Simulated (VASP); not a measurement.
Method: PBE GGA, VASP's PBE PAW potentials (set 64) (plane waves; VASP).

The input files of a VASP run:

### INCAR
```
! general
SYSTEM   =  FeNi3
PREC     =  Accurate
ENCUT    =  300
LREAL    =  .FALSE.
LASPH    =  .TRUE.

! electronic loop
EDIFF    =  1E-6
NELM     =  100
ALGO     =  Normal
LMAXMIX  =  4

! smearing
ISMEAR   =  -1
SIGMA    =  0.136

! functional
GGA      =  PE

! spin
ISPIN    =  2

! ions
ISIF     =  2

! output
LWAVE    =  .FALSE.
LCHARG   =  .FALSE.
LORBIT   =  11
```

File POSCAR:
```
FeNi3
1.0
  3.5686930000   0.0000000000   0.0000000000
  0.0000000000   3.5686930000   0.0000000000
  0.0000000000   0.0000000000   3.5686930000
Fe Ni
1 3
Cartesian
  0.0000000000   0.0000000000   0.0000000000
  0.0000000000   1.7843465000   1.7843465000
  1.7843465000   0.0000000000   1.7843465000
  1.7843465000   1.7843465000   0.0000000000
```

### KPOINTS
```
Automatic mesh
0
Gamma
9 9 9
0 0 0
```

POTCAR, in this order: Fe Ni (PBE.64 set). Program: vasp_std. The INCAR's line for the spin-polarised start is left out here.

Output

File OSZICAR:
```
       N       E                     dE             d eps       ncg     rms          rms(c)
DAV:   1     0.184577148181E+03    0.18458E+03   -0.12322E+04  4152   0.127E+03
DAV:   2    -0.193723061234E+02   -0.20395E+03   -0.19249E+03  3932   0.278E+02
DAV:   3    -0.283579956297E+02   -0.89857E+01   -0.86423E+01  4164   0.801E+01
DAV:   4    -0.284508917680E+02   -0.92896E-01   -0.92849E-01  4444   0.825E+00
DAV:   5    -0.284534811995E+02   -0.25894E-02   -0.25893E-02  4592   0.116E+00    0.220E+01
DAV:   6    -0.260456802618E+02    0.24078E+01   -0.30031E+01  4208   0.808E+01    0.132E+01
DAV:   7    -0.251996377107E+02    0.84604E+00   -0.43732E+00  4280   0.320E+01    0.682E+00
DAV:   8    -0.254603823440E+02   -0.26074E+00   -0.13238E+00  4528   0.249E+01    0.999E+00
DAV:   9    -0.251589094881E+02    0.30147E+00   -0.93523E-01  4576   0.204E+01    0.285E+00
DAV:  10    -0.251263905065E+02    0.32519E-01   -0.47908E-02  5768   0.512E+00    0.725E-01
DAV:  11    -0.251252186922E+02    0.11718E-02   -0.10988E-02  5976   0.121E+00    0.488E-01
DAV:  12    -0.251245671901E+02    0.65150E-03   -0.16757E-03  4544   0.954E-01    0.116E-01
DAV:  13    -0.251245599728E+02    0.72173E-05   -0.28872E-04  5884   0.243E-01    0.379E-02
DAV:  14    -0.251245647128E+02   -0.47400E-05   -0.41744E-05  4448   0.110E-01    0.235E-02
DAV:  15    -0.251245634948E+02    0.12180E-05   -0.40459E-06  3456   0.395E-02    0.425E-03
DAV:  16    -0.251245634190E+02    0.75796E-07   -0.72015E-07  2136   0.952E-03
   1 F= -.25124563E+02 E0= -.25015141E+02  d E =-.218845E+00  mag=     4.7431
```

OUTCAR:
```
------------------------ aborting loop because EDIFF is reached ----------------------------------------
  FORCE on cell =-STRESS in cart. coord.  units (eV):
  Direction    XX          YY          ZZ          XY          YZ          ZX
  --------------------------------------------------------------------------------------
  Total       -1.1401415     -1.1401415     -1.1401415      0.0000000      0.0000000      0.0000000
  in kB      -40.1922006    -40.1922006    -40.1922006      0.0000000      0.0000000      0.0000000
  external PRESSURE =     -40.1922006 kB  Pullay stress =       0.0000000 kB
  volume of cell :       45.45
      direct lattice vectors                 reciprocal lattice vectors
     3.568693000  0.000000000  0.000000000     0.280214633  0.000000000  0.000000000
     0.000000000  3.568693000  0.000000000     0.000000000  0.280214633  0.000000000
     0.000000000  0.000000000  3.568693000     0.000000000  0.000000000  0.280214633
 POSITION                                       TOTAL-FORCE (eV/Angst)
 -----------------------------------------------------------------------------------
      0.00000      0.00000      0.00000         0.000000      0.000000      0.000000
      0.00000      1.78435      1.78435         0.000000      0.000000      0.000000
      1.78435      0.00000      1.78435         0.000000      0.000000      0.000000
      1.78435      1.78435      0.00000         0.000000      0.000000      0.000000
 -----------------------------------------------------------------------------------
    total drift:                               -0.000000     -0.000000      0.000000
  FREE ENERGIE OF THE ION-ELECTRON SYSTEM (eV)
  ---------------------------------------------------
  free  energy   TOTEN  =       -25.1245634190 eV

  energy  without entropy=      -24.9057183152  energy(sigma->0) =      -25.01514087

 total charge

# of ion       s       p       d       tot
------------------------------------------
    1        0.465   0.485   6.097   7.048
    2        0.496   0.492   8.301   9.289
    3        0.496   0.492   8.301   9.289
    4        0.496   0.492   8.301   9.289
--------------------------------------------------
tot          1.953   1.960  31.000  34.913

 magnetization (x)

# of ion       s       p       d       tot
------------------------------------------
    1        0.012   0.000   2.882   2.895
    2       -0.016  -0.043   0.688   0.630
    3       -0.016  -0.043   0.688   0.630
    4       -0.016  -0.043   0.688   0.630
--------------------------------------------------
tot         -0.034  -0.128   4.947   4.784
```
(Selected blocks of OUTCAR.)

At this cut-off the stress carries a Pulay error, which pulls relaxed volumes low. The run has a spin-polarised start.

The structure comes from a computed database's FeNi3 entry, with the cell rescaled, so the pressure isn't that of the entry's own cell; how it stands against other phases isn't given here. The cell was not relaxed at this level.
